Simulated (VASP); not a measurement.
# NaICl2 (R-3m) in VASP: a series of runs

One crystal, NaICl2, is run at these levels: PBE; tasks: single point.

Program: VASP 6.6.1. These are calculated values, not measurements. Logs are shortened: lines on timing, memory, paths and dates and some standing lists are left out, and cuts for length are marked.

### 1 The crystal as given

It takes space group R-3m (No. 166, trigonal). Conventional cell: a = 5.672 Å, b = 5.672 Å, c = 14.155 Å, α = 90.00°, β = 90.00°, γ = 120.00°. Around Na (site symmetry -3m) lie 6 Cl at 3.28 Å. I (site symmetry -3m) is surrounded by 2 Cl at 2.58 Å. Cl (site symmetry 3m) has 1 I at 2.58 Å as nearest neighbours.

The cell was built by a generator and needn't be a form met in nature.

### 2 Single point, PBE

File INCAR:

```
PREC = Accurate
ENCUT = 520
EDIFF = 1E-6
ISMEAR = 0
SIGMA = 0.01
LREAL = F
LASPH = T
NELM = 60
ALGO = Normal
ISIF = 2
LWAVE = F
LCHARG = F
GGA = PE
NBANDS = 22
```

File KPOINTS:

```
regular mesh
0
Gamma
  6 6 6
```

File POSCAR:

```
NaICl2
1.0
    2.8360269719      1.6373809357      4.7182545610
   -2.8360269719      1.6373809357      4.7182545610
    0.0000000000     -3.2747618713      4.7182545610
Na I Cl
1 1 2
Direct
    0.0000000000      0.0000000000      0.0000000000
    0.5000000000      0.5000000000      0.5000000000
    0.6823051518      0.6823051518      0.6823051518
    0.3176948482      0.3176948482      0.3176948482
```

Potentials or basis: VASP PAW PBE potentials, release 64 (Na_pv, I, Cl).

Started as:

```bash
$ cat potpaw_PBE.64/Na_pv/POTCAR potpaw_PBE.64/I/POTCAR potpaw_PBE.64/Cl/POTCAR > POTCAR
$ mpirun -np 1 vasp_std > vasp.out
```

OUTCAR:

```text
PREC = Accurate
   ENCUT = 520
   EDIFF = 1E-6
   ISMEAR = 0
   LREAL = F
   LASPH = T
   NELM = 60
   ISIF = 2
   GGA = PE

 ion  position               nearest neighbor table
   1  0.000  0.000  0.000-
   2  0.500  0.500  0.500-   3 2.58   4 2.58
   3  0.682  0.682  0.682-   2 2.58
   4  0.318  0.318  0.318-   2 2.58

  LATTYP: Found a trigonal (rhomboedric) cell.
 ALAT       =     5.7433432264
 COS(alpha) =     0.5123354709

  Lattice vectors:

 A1 = (   2.8360269719,   1.6373809357,   4.7182545610)
 A2 = (  -2.8360269719,   1.6373809357,   4.7182545610)
 A3 = (   0.0000000000,  -3.2747618713,   4.7182545610)

Analysis of symmetry for initial positions (statically):
=====================================================================
 Subroutine PRICEL returns:
 Original cell was already a primitive cell.

 Routine SETGRP: Setting up the symmetry group for a
 trigonal (rhombohedral) supercell.

 Subroutine GETGRP returns: Found 12 space group operations
 (whereof 12 operations were pure point group operations)
 out of a pool of 12 trial point group operations.

The static configuration has the point symmetry D_3d.

Analysis of symmetry for dynamics (positions and initial velocities):
=====================================================================
 Subroutine PRICEL returns:
 Original cell was already a primitive cell.

 Routine SETGRP: Setting up the symmetry group for a
 trigonal (rhombohedral) supercell.

 Subroutine GETGRP returns: Found 12 space group operations
 (whereof 12 operations were pure point group operations)
 out of a pool of 12 trial point group operations.

The dynamic configuration has the point symmetry D_3d.

 Subroutine INISYM returns: Found 12 space group operations
 (whereof 12 operations are pure point group operations),
 and found     1 'primitive' translations

----------------------------------------------------------------------------------------

                                     Primitive cell

  volume of cell :     131.4597

  direct lattice vectors                    reciprocal lattice vectors
     2.836026972  1.637380936  4.718254561     0.176302978  0.101788572  0.070647594
    -2.836026972  1.637380936  4.718254561    -0.176302978  0.101788572  0.070647594
     0.000000000 -3.274761871  4.718254561     0.000000000 -0.203577143  0.070647594

[... 86 lines left out ...]
   NELM   =     60;   NELMIN=  2; NELMDL= -5     # of ELM steps
   EDIFF  = 0.1E-05   stopping-criterion for ELM
   LREAL  =      F    real-space projection
   EDIFFG = 0.1E-04   stopping-criterion for IOM
   NSW    =      0    number of steps for IOM
   IBRION =     -1    ionic relax: 0-MD 1-quasi-New 2-CG
   NFREE  =      0    steps in history (QN), initial steepest desc. (CG)
   ISIF   =      2    stress and relaxation
   ISYM   =      2    0-nonsym 1-usesym 2-fastsym
   POTIM  = 0.5000    time-step for ionic-motion
   TEBEG  =    0.0;   TEEND  =   0.0 temperature during run
   PSTRESS=    0.0 pullay stress
   NELECT =      28.0000    total number of electrons
   NUPDOWN=      -1.0000    fix difference up-down
   EMIN   =  10.00;   EMAX   =-10.00  energy-range for DOS
   EFERMI =   0.00;   METHOD = LEGACY
   ISMEAR =     0;   SIGMA  =   0.01  broadening in eV -4-tet -1-fermi 0-gaus
   EFERMI_NEDOS =   21; number of points for ismear=-14 and -15
   IALGO  =     38    algorithm
   IMIX   =      4    mixing-type and parameters
     AMIX     =   0.40;   BMIX     =  1.00
     AMIX_MAG =   1.60;   BMIX_MAG =  1.00
  volume/ion in A,a.u.               =      32.86       221.78
  Fermi-wavevector in a.u.,A,eV,Ry     =   0.977680  1.847547 13.005233  0.955858
  Thomas-Fermi vector in A             =   2.108396
   LORBIT       =      0    0 simple, 1 ext, 2 COOP (PROOUT), +10 PAW based schemes
   GGA     = PE    functional components
   LHFCALC =     F    Hartree Fock is set to
   AEXX    =    0.0000 exact exchange contribution
   IVDW    =     0    specifies the selected vdW correction
   LEPSILON=     F    determine dielectric tensor
   LRPA    =     F    only Hartree local field effects (RPA)
 non-spin polarized calculation
 Gauss-broadening in eV      SIGMA  =   0.01
  energy-cutoff  :      520.00
  volume of cell :      131.46
 maximum number of plane-waves:      3559
 NGX is ok and might be reduce to    48
   NGX = 21   NGY = 21   NGZ = 21

 number of electron      28.0000003 magnetization

 Free energy of the ion-electron system (eV)
  ---------------------------------------------------
  ext. energy  EPLUGINS =         0.00000000
  ---------------------------------------------------
  free energy    TOTEN  =        -9.74778916 eV

  energy without entropy =       -9.74778916  energy(sigma->0) =       -9.74778916

 E-fermi :   0.3621     XC(G=0):  -7.4117

 val. band max:        0.3193015196   @ k =   0.5000   0.5000   0.0000
 cond. band min:       2.5807939966   @ k =   0.3333   0.3333   0.3333
 fundamental gap:      2.2614924770
 Fermi energy:         0.3621447512

 k-point     1 :       0.0000    0.0000    0.0000
  band No.  band energies     occupation
      1     -22.9395      2.00000
      2     -22.8876      2.00000
      3     -22.8876      2.00000
      4     -14.0524      2.00000
      5     -13.0532      2.00000
      6     -10.6101      2.00000
[... 589 lines left out ...]
     21       9.2178      0.00000
     22       9.6715      0.00000

 [... further k-points ...]

------------------------ aborting loop because EDIFF is reached ----------------------------------------

  FORCE on cell =-STRESS in cart. coord.  units (eV):
  Direction    XX          YY          ZZ          XY          YZ          ZX
  --------------------------------------------------------------------------------------
  -------------------------------------------------------------------------------------
  Total       -0.0331764     -0.0331764     -0.1830970      0.0000000     -0.0000000      0.0000000
  in kB       -0.4043403     -0.4043403     -2.2315118      0.0000000     -0.0000000      0.0000000
  external PRESSURE =      -1.0133975 kB  Pullay stress =       0.0000000 kB

 VOLUME and BASIS-vectors are now :
 -----------------------------------------------------------------------------
  energy-cutoff  :      520.00
  volume of cell :      131.46
      direct lattice vectors                 reciprocal lattice vectors
     2.836026972  1.637380936  4.718254561     0.176302978  0.101788572  0.070647594
    -2.836026972  1.637380936  4.718254561    -0.176302978  0.101788572  0.070647594
     0.000000000 -3.274761871  4.718254561     0.000000000 -0.203577143  0.070647594

 POSITION                                       TOTAL-FORCE (eV/Angst)
 -----------------------------------------------------------------------------------
      0.00000      0.00000      0.00000         0.000000      0.000000     -0.000000
      0.00000      0.00000      7.07738        -0.000000      0.000000     -0.000000
      0.00000      0.00000      9.65787        -0.000000     -0.000000     -0.030096
      0.00000      0.00000      4.49690        -0.000000      0.000000      0.030096
 -----------------------------------------------------------------------------------
    total drift:                                0.000000     -0.000000      0.000000

  FREE ENERGIE OF THE ION-ELECTRON SYSTEM (eV)
  ---------------------------------------------------
  free  energy   TOTEN  =        -9.7477891576 eV

  energy  without entropy=       -9.7477891576  energy(sigma->0) =       -9.74778916
```

OSZICAR:

```text
N       E                     dE             d eps       ncg     rms          rms(c)
DAV:   1     0.219001248688E+03    0.21900E+03   -0.12007E+04  1408   0.110E+03
DAV:   2     0.119292537447E+02   -0.20707E+03   -0.19711E+03  1758   0.253E+02
DAV:   3    -0.988032219469E+01   -0.21810E+02   -0.21687E+02  1852   0.886E+01
DAV:   4    -0.103514672638E+02   -0.47115E+00   -0.47062E+00  1722   0.148E+01
DAV:   5    -0.103647343814E+02   -0.13267E-01   -0.13266E-01  2028   0.244E+00    0.800E+00
DAV:   6    -0.981232169471E+01    0.55241E+00   -0.72596E-01  1630   0.485E+00    0.524E+00
DAV:   7    -0.974978287116E+01    0.62539E-01   -0.35419E-01  1764   0.308E+00    0.288E+00
DAV:   8    -0.974557580569E+01    0.42071E-02   -0.30855E-02  1576   0.119E+00    0.741E-01
DAV:   9    -0.974666238943E+01   -0.10866E-02   -0.37879E-03  1696   0.399E-01    0.235E-01
DAV:  10    -0.974741982589E+01   -0.75744E-03   -0.78612E-04  1492   0.175E-01    0.689E-02
DAV:  11    -0.974777018812E+01   -0.35036E-03   -0.49848E-04  1498   0.140E-01    0.605E-02
DAV:  12    -0.974778468960E+01   -0.14501E-04   -0.35452E-05  1758   0.411E-02    0.230E-02
DAV:  13    -0.974778936148E+01   -0.46719E-05   -0.81812E-06  1576   0.172E-02    0.116E-02
DAV:  14    -0.974778915762E+01    0.20386E-06   -0.25871E-07  1708   0.342E-03
   1 F= -.97477892E+01 E0= -.97477892E+01  d E =-.836436E-12
```

stdout:

```text
POSCAR found type information on POSCAR NaI Cl
 POSCAR found :  3 types and       4 ions
 scaLAPACK will be used
 LDA part: xc-table for (Slater+PW92), standard interpolation
 POSCAR, INCAR and KPOINTS ok, starting setup
 FFT: planning ... GRIDC
 FFT: planning ... GRID_SOFT
 FFT: planning ... GRID
 WAVECAR not read
 entering main loop
```

It took 93 s on 1 thread of Intel Xeon Platinum 8488C (Sapphire Rapids), shared host; peak memory 0.35 GiB.

What came out:

| Item | Value |
| --- | --- |
| Free energy | -9.7478 eV |
| Pressure | -0.1 GPa |
| Largest force | 0.030 eV/Å |
| Band gap on the k mesh | 2.26 eV, indirect (least direct gap 2.39 eV) |

Forces on the atoms (eV/Å):
```
Na   0.000  0.000  0.000
I    0.000  0.000  0.000
Cl   0.000  0.000 -0.030
Cl   0.000  0.000  0.030
```

Stress tensor (GPa, compression positive):
```
-0.04  0.00  0.00
 0.00 -0.04  0.00
 0.00  0.00 -0.22
```

Levels at points of the mesh, in eV from the valence-band top:
```
           k point  band 12  band 13  band 14  band 15  band 16  band 17
(0.00, 0.00, 0.00)    -1.55    -0.35    -0.35     3.04     3.81     7.41
(0.50, 0.00, 0.00)    -1.16    -0.40    -0.21     2.83     5.56     5.86
(0.50, 0.50, 0.00)    -0.62    -0.48     0.00     2.61     4.89     7.59
(0.50, 0.50, 0.50)    -1.02    -0.07    -0.07     2.33     4.77     5.25
```

Caveat: spin-orbit coupling is left out, which moves the levels of the heavy elements.

### 3 Single point, PBE

File INCAR:

```
SYSTEM = NaICl2
  PREC = Accurate
  ENCUT = 520
  EDIFF = 1E-6
  ISMEAR = 0
  SIGMA = 0.01
  LREAL = .FALSE.
  LASPH = .TRUE.
  NELM = 60
  ALGO = Normal
  ISIF = 2
  LWAVE = .FALSE.
  LCHARG = .FALSE.
  GGA = PE
  NBANDS = 22
```

File KPOINTS:

```
regular mesh
0
G
  6 6 6
  0 0 0
```

File POSCAR:

```
NaICl2
1.0
    5.7433432260      0.0000000000      0.0000000000
    2.9425184560      4.9322993170      0.0000000000
    2.9425184560      1.6709202040      4.6406467460
Na I Cl
1 1 2
Direct
    0.0000000000      0.0000000000      0.0000000000
    0.5000000000      0.5000000000      0.5000000000
    0.6823051518      0.6823051518      0.6823051518
    0.3176948482      0.3176948482      0.3176948482
```

Potentials or basis: VASP PAW PBE potentials, release 64 (Na_pv, I, Cl).

Started as:

```bash
$ cat potpaw_PBE.64/Na_pv/POTCAR potpaw_PBE.64/I/POTCAR potpaw_PBE.64/Cl/POTCAR > POTCAR
$ mpirun -np 1 vasp_std > vasp.out
```

Wall time 85 s (1 thread of Intel Xeon Platinum 8488C (Sapphire Rapids), shared host); peak memory 0.34 GiB.

The run converged. Its results:

```yaml
Free_energy: -9.7478 eV
Pressure: -0.1 GPa
Largest_force: 0.030 eV/Å
Band_gap_on_the_k_mesh: 2.26 eV, indirect (least direct gap 2.39 eV)
```

Forces on the atoms (eV/Å):
```
Na   0.000  0.000  0.000
I    0.000  0.000  0.000
Cl  -0.025 -0.014 -0.010
Cl   0.025  0.014  0.010
```

Stress tensor (GPa, compression positive):
```
-0.16 -0.07 -0.05
-0.07 -0.08 -0.03
-0.05 -0.03 -0.06
```

Levels at points of the mesh, in eV from the valence-band top:
```tsv
k point	band 10	band 11	band 12	band 13	band 14	band 15	band 16	band 17	band 18	band 19
(0.00, 0.00, 0.00)	-1.62	-1.55	-1.55	-0.35	-0.35	3.04	3.81	7.41	7.41	8.62
(0.50, 0.00, 0.00)	-1.53	-1.31	-1.16	-0.40	-0.21	2.83	5.56	5.86	7.48	8.12
(0.50, 0.50, 0.00)	-1.78	-1.50	-0.62	-0.48	0.00	2.61	4.89	7.59	7.62	7.81
(0.50, 0.50, 0.50)	-1.53	-1.02	-1.02	-0.07	-0.07	2.33	4.77	5.25	7.26	7.26
```

Caveat: spin-orbit coupling is left out, which moves the levels of the heavy elements.
